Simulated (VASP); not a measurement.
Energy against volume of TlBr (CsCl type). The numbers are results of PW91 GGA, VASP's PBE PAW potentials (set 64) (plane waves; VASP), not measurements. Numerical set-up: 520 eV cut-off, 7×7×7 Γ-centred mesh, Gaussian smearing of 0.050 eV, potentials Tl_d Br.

```csv
V (Å³/atom),E (eV/atom)
31.847,-2.79809
32.832,-2.80066
33.817,-2.79931
34.802,-2.79476
```

Q: Fit these four points and predict the energy of the run at 30.862 Å³/atom.

A: A cubic in V^(−2/3), the third-order Birch-Murnaghan form, passes through the four points with V0 = 32.95 Å³/atom and B0 = 21 GPa, and gives -2.7907 eV/atom there. The run gave -2.7908 eV/atom, -0.1 meV/atom from the fit; all five points give B0 = 21 GPa.

The compound is TlBr in the CsCl type structure. It was relaxed first.
